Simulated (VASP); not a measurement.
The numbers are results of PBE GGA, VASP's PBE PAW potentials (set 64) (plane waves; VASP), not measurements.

A VASP calculation is set up with these files.

**INCAR**
```
ALGO  =  Normal
EDIFF  =  1E-6
ENCUT  =  400
GGA  =  PE
ISMEAR  =  0
LASPH  =  T
LCHARG  =  F
LMAXMIX  =  4
LREAL  =  F
LWAVE  =  T
NELM  =  100
PREC  =  Accurate
SIGMA  =  0.05
SYSTEM  =  Ge8
```

File KPOINTS:
```
Automatic mesh
0
Gamma
4 4 4
0 0 0
```

**POSCAR**
```
Ge8
1
    5.7498162809     0.0000000000     0.0000000000
    0.0000000000     5.7498162809     0.0000000000
    0.0000000000     0.0000000000     5.7498162809
Ge
8
Direct
  0.0000000000   0.0000000000   0.0000000000
  0.2500000000   0.2500000000   0.2500000000
  0.5000000000   0.5000000000   0.0000000000
  0.7500000000   0.7500000000   0.2500000000
  0.5000000000   0.0000000000   0.5000000000
  0.7500000000   0.2500000000   0.7500000000
  0.0000000000   0.5000000000   0.5000000000
  0.2500000000   0.7500000000   0.7500000000
```

POTCAR, in this order: Ge_d (PBE.64 set). Program: vasp_std.

The run wrote:

File OSZICAR:
```
       N       E                     dE             d eps       ncg     rms          rms(c)
DAV:   1     0.126217672613E+04    0.12622E+04   -0.44987E+04  1530   0.399E+03
DAV:   2     0.209666807691E+03   -0.10525E+04   -0.10203E+04  1340   0.957E+02
DAV:   3    -0.163929430473E+02   -0.22606E+03   -0.21588E+03  1444   0.238E+02
DAV:   4    -0.357446515912E+02   -0.19352E+02   -0.19015E+02  1514   0.785E+01
DAV:   5    -0.363663802798E+02   -0.62173E+00   -0.61901E+00  1468   0.155E+01    0.611E+00
DAV:   6    -0.361984791982E+02    0.16790E+00   -0.26510E-01  1615   0.276E+00    0.358E+00
DAV:   7    -0.360884943042E+02    0.10998E+00   -0.19258E-01  1468   0.219E+00    0.269E-01
DAV:   8    -0.360946420268E+02   -0.61477E-02   -0.18361E-02  1554   0.890E-01    0.143E-01
DAV:   9    -0.360966758857E+02   -0.20339E-02   -0.23891E-03  1726   0.148E-01    0.224E-02
DAV:  10    -0.360967074487E+02   -0.31563E-04   -0.79788E-05  1535   0.698E-02    0.974E-03
DAV:  11    -0.360967193578E+02   -0.11909E-04   -0.23575E-05  1454   0.265E-02    0.391E-03
DAV:  12    -0.360967202627E+02   -0.90488E-06   -0.20700E-06   992   0.144E-02
   1 F= -.36096720E+02 E0= -.36095612E+02  d E =-.221605E-02
```

### OUTCAR
```
------------------------ aborting loop because EDIFF is reached ----------------------------------------
  FORCE on cell =-STRESS in cart. coord.  units (eV):
  Direction    XX          YY          ZZ          XY          YZ          ZX
  --------------------------------------------------------------------------------------
  Total        0.1140566      0.1140566      0.1140566     -0.0000000     -0.0000000     -0.0000000
  in kB        0.9613223      0.9613223      0.9613223     -0.0000000     -0.0000000     -0.0000000
  external PRESSURE =       0.9613223 kB  Pullay stress =       0.0000000 kB
  volume of cell :      190.09
      direct lattice vectors                 reciprocal lattice vectors
     5.749816281  0.000000000  0.000000000     0.173918600  0.000000000  0.000000000
     0.000000000  5.749816281  0.000000000     0.000000000  0.173918600  0.000000000
     0.000000000  0.000000000  5.749816281     0.000000000  0.000000000  0.173918600
 POSITION                                       TOTAL-FORCE (eV/Angst)
 -----------------------------------------------------------------------------------
      0.00000      0.00000      0.00000         0.000000     -0.000000      0.000000
      1.43745      1.43745      1.43745        -0.000000     -0.000000     -0.000000
      2.87491      2.87491      0.00000         0.000000      0.000000      0.000000
      4.31236      4.31236      1.43745        -0.000000      0.000000     -0.000000
      2.87491      0.00000      2.87491         0.000000     -0.000000      0.000000
      4.31236      1.43745      4.31236        -0.000000      0.000000     -0.000000
      0.00000      2.87491      2.87491         0.000000     -0.000000      0.000000
      1.43745      4.31236      4.31236        -0.000000     -0.000000      0.000000
 -----------------------------------------------------------------------------------
    total drift:                               -0.000000     -0.000000     -0.000000
  FREE ENERGIE OF THE ION-ELECTRON SYSTEM (eV)
  ---------------------------------------------------
  free  energy   TOTEN  =       -36.0967202627 eV

  energy  without entropy=      -36.0945042093  energy(sigma->0) =      -36.09561224
```
(Selected blocks of OUTCAR.)

The cell is a supercell.
